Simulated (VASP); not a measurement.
# AlRh in VASP: relaxation of the atoms with PBEsol

Aim: the relaxation of the atoms of AlRh with PBEsol.

Program: VASP 6.6.1. These are calculated values, not measurements. Logs are shortened: lines on timing, memory, paths and dates and some standing lists are left out, and cuts for length are marked.

## Step 1: Starting point

The cell holds a slab with vacuum, 8 atoms: a = 2.972 Å, b = 4.203 Å, c = 28.304 Å, α = 90.00°, β = 90.00°, γ = 90.00°.

The cell was built by a generator and needn't be a form met in nature.

## Step 2: Relaxation of the atoms, PBEsol

File INCAR:

```
SYSTEM = AlRh
PREC = Accurate
ENCUT = 520
EDIFF = 1E-6
ISMEAR = 1
SIGMA = 0.1
LREAL = .FALSE.
LASPH = .TRUE.
NELM = 120
ALGO = Fast
ISIF = 2
LWAVE = .FALSE.
LCHARG = .FALSE.
LDIPOL = .TRUE.
IDIPOL = 3
DIPOL = 0.5 0.5 0.500
GGA = PS
IBRION = 2
NSW = 90
EDIFFG = -0.01
KPAR = 2
```

File KPOINTS:

```
Automatic mesh
0
G
  13 9 1
  0 0 0
```

File POSCAR:

```
AlRh
1.0
    2.9717100000      0.0000000000      0.0000000000
    0.0000000000      4.2026325400      0.0000000000
    0.0000000000      0.0000000000     28.3039406300
Rh Al
4 4
Direct
    0.0000000000      0.0000000000      0.3886384600
    0.0000000000      0.5000000000      0.4628783100
    0.0000000000      0.0000000000      0.5371216900
    0.0000000000      0.5000000000      0.6113615400
    0.5000000000      0.5000000000      0.3886384600
    0.5000000000      0.0000000000      0.4628783100
    0.5000000000      0.5000000000      0.5371216900
    0.5000000000      0.0000000000      0.6113615400
```

Potentials or basis: VASP PAW PBE potentials, release 64 (Rh_pv, Al).

Launch:

```sh
> cat potpaw_PBE.64/Rh_pv/POTCAR potpaw_PBE.64/Al/POTCAR > POTCAR
> mpirun -np 2 vasp_std > vasp.out
```

OUTCAR:

```text
SYSTEM = AlRh
   PREC = Accurate
   ENCUT = 520
   EDIFF = 1E-6
   ISMEAR = 1
   LREAL = .FALSE.
   LASPH = .TRUE.
   NELM = 120
   ISIF = 2
   GGA = PS
   IBRION = 2
   NSW = 90
   EDIFFG = -0.01

 ion  position               nearest neighbor table
   1  0.000  0.000  0.389-   6 2.57   6 2.57   5 2.57   5 2.57   5 2.57   5 2.57   2 2.97   2 2.97

   2  0.000  0.500  0.463-   5 2.57   5 2.57   6 2.57   6 2.57   6 2.57   6 2.57   7 2.57   7 2.57
                             1 2.97   1 2.97   3 2.97   3 2.97
   3  0.000  0.000  0.537-   8 2.57   8 2.57   7 2.57   7 2.57   7 2.57   7 2.57   6 2.57   6 2.57
                             4 2.97   4 2.97   2 2.97   2 2.97
   4  0.000  0.500  0.611-   7 2.57   7 2.57   8 2.57   8 2.57   8 2.57   8 2.57   3 2.97   3 2.97

   5  0.500  0.500  0.389-   2 2.57   2 2.57   1 2.57   1 2.57   1 2.57   1 2.57   6 2.97   6 2.97

   6  0.500  0.000  0.463-   1 2.57   1 2.57   2 2.57   2 2.57   2 2.57   2 2.57   3 2.57   3 2.57
                             5 2.97   5 2.97   7 2.97   7 2.97
   7  0.500  0.500  0.537-   4 2.57   4 2.57   3 2.57   3 2.57   3 2.57   3 2.57   2 2.57   2 2.57
                             8 2.97   8 2.97   6 2.97   6 2.97
   8  0.500  0.000  0.611-   3 2.57   3 2.57   4 2.57   4 2.57   4 2.57   4 2.57   7 2.97   7 2.97

  LATTYP: Found a simple orthorhombic cell.
 ALAT       =     2.9717100000
 B/A-ratio  =     1.4142135471
 C/A-ratio  =     9.5244625586

  Lattice vectors:

 A1 = (   2.9717100000,   0.0000000000,   0.0000000000)
 A2 = (   0.0000000000,   4.2026325400,   0.0000000000)
 A3 = (   0.0000000000,   0.0000000000,  28.3039406300)

Analysis of symmetry for initial positions (statically):
=====================================================================
 Subroutine PRICEL returns:
 Original cell was already a primitive cell.

 Routine SETGRP: Setting up the symmetry group for a
 simple orthorhombic supercell.

 Subroutine GETGRP returns: Found  8 space group operations
 (whereof  4 operations were pure point group operations)
 out of a pool of  8 trial point group operations.

The static configuration has the point symmetry C_2v.
 The point group associated with its full space group is D_2h.

Analysis of symmetry for dynamics (positions and initial velocities):
=====================================================================
 Subroutine PRICEL returns:
 Original cell was already a primitive cell.

 Routine SETGRP: Setting up the symmetry group for a
 simple orthorhombic supercell.

 Subroutine GETGRP returns: Found  8 space group operations
 (whereof  4 operations were pure point group operations)
 out of a pool of  8 trial point group operations.

The dynamic configuration has the point symmetry C_2v.
 The point group associated with its full space group is D_2h.

 Subroutine INISYM returns: Found  8 space group operations
 (whereof  4 operations are pure point group operations),
 and found     1 'primitive' translations

----------------------------------------------------------------------------------------

                                     Primitive cell

  volume of cell :     353.4881

  direct lattice vectors                    reciprocal lattice vectors
     2.971710000  0.000000000  0.000000000     0.336506590  0.000000000  0.000000000
     0.000000000  4.202632540  0.000000000     0.000000000  0.237946095  0.000000000
     0.000000000  0.000000000 28.303940630     0.000000000  0.000000000  0.035330769

  length of vectors
     2.971710000  4.202632540 28.303940630     0.336506590  0.237946095  0.035330769

  position of ions in fractional coordinates (direct lattice)
     0.000000000  0.000000000  0.388638460
     0.000000000  0.500000000  0.462878310
     0.000000000  0.000000000  0.537121690
     0.000000000  0.500000000  0.611361540
     0.500000000  0.500000000  0.388638460
[... 72 lines left out ...]
   dimension x,y,z NGXF=    48 NGYF=   64 NGZF=  432
   ions per type =               4   4
   NGX,Y,Z   is equivalent  to a cutoff of  13.43, 12.66, 12.69 a.u.
   NGXF,Y,Z  is equivalent  to a cutoff of  26.85, 25.32, 25.37 a.u.
 SYSTEM =  AlRh
   PREC   = accura    normal or accurate (medium, high low for compatibility)
   ISTART =      0    job   : 0-new  1-cont  2-samecut
   ICHARG =      2    charge: 1-file 2-atom 10-const
   ISPIN  =      1    spin polarized calculation?
   LNONCOLLINEAR =      F non collinear calculations
   LSORBIT =      F    spin-orbit coupling
   LASPH  =      T    aspherical Exc in radial PAW
   ENCUT  =  520.0 eV  38.22 Ry    6.18 a.u.   5.53  7.81 52.63*2*pi/ulx,y,z
   NELM   =    120;   NELMIN=  2; NELMDL= -5     # of ELM steps
   EDIFF  = 0.1E-05   stopping-criterion for ELM
   LREAL  =      F    real-space projection
   EDIFFG = -.1E-01   stopping-criterion for IOM
   NSW    =     90    number of steps for IOM
   IBRION =      2    ionic relax: 0-MD 1-quasi-New 2-CG
   NFREE  =      1    steps in history (QN), initial steepest desc. (CG)
   ISIF   =      2    stress and relaxation
   ISYM   =      2    0-nonsym 1-usesym 2-fastsym
   POTIM  = 0.5000    time-step for ionic-motion
   TEBEG  =    0.0;   TEEND  =   0.0 temperature during run
   PSTRESS=    0.0 pullay stress
   NELECT =      72.0000    total number of electrons
   NUPDOWN=      -1.0000    fix difference up-down
   EMIN   =  10.00;   EMAX   =-10.00  energy-range for DOS
   EFERMI =   0.00;   METHOD = LEGACY
   ISMEAR =     1;   SIGMA  =   0.10  broadening in eV -4-tet -1-fermi 0-gaus
   EFERMI_NEDOS =   21; number of points for ismear=-14 and -15
   IALGO  =     68    algorithm
   IMIX   =      4    mixing-type and parameters
     AMIX     =   0.40;   BMIX     =  1.00
     AMIX_MAG =   1.60;   BMIX_MAG =  1.00
  volume/ion in A,a.u.               =      44.19       298.18
  Fermi-wavevector in a.u.,A,eV,Ry     =   0.963224  1.820230 12.623499  0.927801
  Thomas-Fermi vector in A             =   2.092751
   LORBIT       =      0    0 simple, 1 ext, 2 COOP (PROOUT), +10 PAW based schemes
   GGA     = PS    functional components
   LHFCALC =     F    Hartree Fock is set to
   AEXX    =    0.0000 exact exchange contribution
   IVDW    =     0    specifies the selected vdW correction
   LEPSILON=     F    determine dielectric tensor
   LRPA    =     F    only Hartree local field effects (RPA)
 conjugate gradient relaxation of ions
 non-spin polarized calculation
 RMM-DIIS sequential band-by-band and
 Methfessel and Paxton  Order N= 1 SIGMA  =   0.10
  energy-cutoff  :      520.00
  volume of cell :      353.49
 maximum number of plane-waves:      9597
 NGX is ok and might be reduce to    24
   NGX = 11   NGY = 15   NGZ =105

--------------------------------------- Ionic step        1  -------------------------------------------

 number of electron      71.9999964 magnetization

 Free energy of the ion-electron system (eV)
  ---------------------------------------------------
  ext. energy  EPLUGINS =         0.00000000
  ---------------------------------------------------
  free energy    TOTEN  =       -54.25044839 eV

  energy without entropy =      -54.25158535  energy(sigma->0) =      -54.25082738

------------------------ aborting loop because EDIFF is reached ----------------------------------------

  FORCE on cell =-STRESS in cart. coord.  units (eV):
  Direction    XX          YY          ZZ          XY          YZ          ZX
  --------------------------------------------------------------------------------------
  -------------------------------------------------------------------------------------
  Total       -5.5938278     -4.8539348     -1.9214074      0.0000000      0.0000000      0.0000000
  in kB      -25.3539089    -22.0003592     -8.7087391      0.0000000      0.0000000      0.0000000
  external PRESSURE =     -18.6876691 kB  Pullay stress =       0.0000000 kB
[... 107 lines left out ...]
  FREE ENERGIE OF THE ION-ELECTRON SYSTEM (eV)
  ---------------------------------------------------
  free  energy   TOTEN  =       -54.3647706348 eV

  energy  without entropy=      -54.3642390011  energy(sigma->0) =      -54.36459342

[... ionic steps 4 to 7 ...]

--------------------------------------- Ionic step        8  -------------------------------------------

 number of electron      71.9999987 magnetization

 dipolmoment           0.000000      0.000000     -0.000000 electrons x Angstroem

------------------------ aborting loop because EDIFF is reached ----------------------------------------

  FORCE on cell =-STRESS in cart. coord.  units (eV):
  Direction    XX          YY          ZZ          XY          YZ          ZX
  --------------------------------------------------------------------------------------
  -------------------------------------------------------------------------------------
  Total       -5.5917267     -4.3372289     -0.0269764      0.0000000      0.0000000      0.0000000
  in kB      -25.3443857    -19.6584005     -0.1222701      0.0000000      0.0000000      0.0000000
  external PRESSURE =     -15.0416854 kB  Pullay stress =       0.0000000 kB
[... 71 lines left out ...]
--------------------------------------- Ionic step       10  -------------------------------------------

 number of electron      71.9999986 magnetization

 dipolmoment           0.000000      0.000000      0.000000 electrons x Angstroem

 Free energy of the ion-electron system (eV)
  ---------------------------------------------------
  ext. energy  EPLUGINS =         0.00000000
  ---------------------------------------------------
  free energy    TOTEN  =       -54.37117630 eV

  energy without entropy =      -54.36947202  energy(sigma->0) =      -54.37060820

 E-fermi :  -0.1421     XC(G=0):  -4.4993

 val. band max:       -0.1450262193   @ k =   0.0769   0.3333   0.0000
 cond. band min:      -0.1198997346   @ k =   0.0769   0.3333   0.0000
 fundamental gap:      0.0251264847
 Fermi energy:        -0.1420733333

 k-point     1 :       0.0000    0.0000    0.0000
  band No.  band energies     occupation
      1     -46.3643      2.00000
      2     -46.3431      2.00000
      3     -46.2825      2.00000
      4     -46.2676      2.00000
      5     -46.2319      2.00000
      6     -46.2163      2.00000
[... 1093 lines left out ...]
     42       4.4873      0.00000
     43       5.2539      0.00000

 [... further k-points ...]

------------------------ aborting loop because EDIFF is reached ----------------------------------------

 vacuum level on the upper side and lower side of the slab       (xc-potential included)        -0.070        -0.070

  FORCE on cell =-STRESS in cart. coord.  units (eV):
  Direction    XX          YY          ZZ          XY          YZ          ZX
  --------------------------------------------------------------------------------------
  -------------------------------------------------------------------------------------
  Total       -5.5925433     -4.3494262     -0.0522812      0.0000000      0.0000000      0.0000000
  in kB      -25.3480872    -19.7136842     -0.2369636      0.0000000      0.0000000      0.0000000
  external PRESSURE =     -15.0995783 kB  Pullay stress =       0.0000000 kB
[... 23 lines left out ...]
  FREE ENERGIE OF THE ION-ELECTRON SYSTEM (eV)
  ---------------------------------------------------
  free  energy   TOTEN  =       -54.3711762959 eV

  energy  without entropy=      -54.3694720202  energy(sigma->0) =      -54.37060820

 reached required accuracy - stopping structural energy minimisation

 vacuum level on the upper side and lower side of the slab         4.720         4.720
```

Wall time 14 min (2 MPI ranks of Intel Xeon 6975P-C (Granite Rapids), shared host); peak memory 0.7 GiB.

Results:

* Free energy: -54.3712 eV
* Energy gained by relaxing: 15.1 meV/atom
* Ionic steps: 10
* Largest force after relaxing: 0.004 eV/Å
* Band gap on the k mesh: none (metal or under the smearing width)

Forces on the atoms (eV/Å):
```
Rh   0.000  0.000  0.004
Rh   0.000  0.000 -0.001
Rh   0.000  0.000  0.001
Rh   0.000  0.000 -0.004
Al   0.000  0.000  0.001
Al   0.000  0.000 -0.004
Al   0.000  0.000  0.004
Al   0.000  0.000 -0.001
```

Step by step:
```tsv
step	energy change (eV)	largest force (eV/Å)	pressure (GPa)
1	0.0000	0.8615	-1.87
2	-0.0984	0.3597	-1.72
3	-0.1143	0.1779	-1.60
4	-0.1144	0.1937	-1.58
5	-0.1184	0.0799	-1.59
6	-0.1187	0.0715	-1.59
7	-0.1198	0.0453	-1.56
8	-0.1207	0.0128	-1.50
9	-0.1207	0.0132	-1.50
10	-0.1207	0.0038	-1.51
```

Final structure:
```
CELL_PARAMETERS angstrom
2.97171 0.00000 0.00000
0.00000 4.20263 0.00000
0.00000 0.00000 28.30394
ATOMIC_POSITIONS crystal
Rh 0.00000 0.00000 0.39162
Rh 0.00000 0.50000 0.46407
Rh 0.00000 0.00000 0.53593
Rh 0.00000 0.50000 0.60838
Al 0.50000 0.50000 0.38691
Al 0.50000 0.00000 0.46232
Al 0.50000 0.50000 0.53768
Al 0.50000 0.00000 0.61309
```

Caveat: the PAW data sets were made with another functional, which shifts forces and pressure a little.
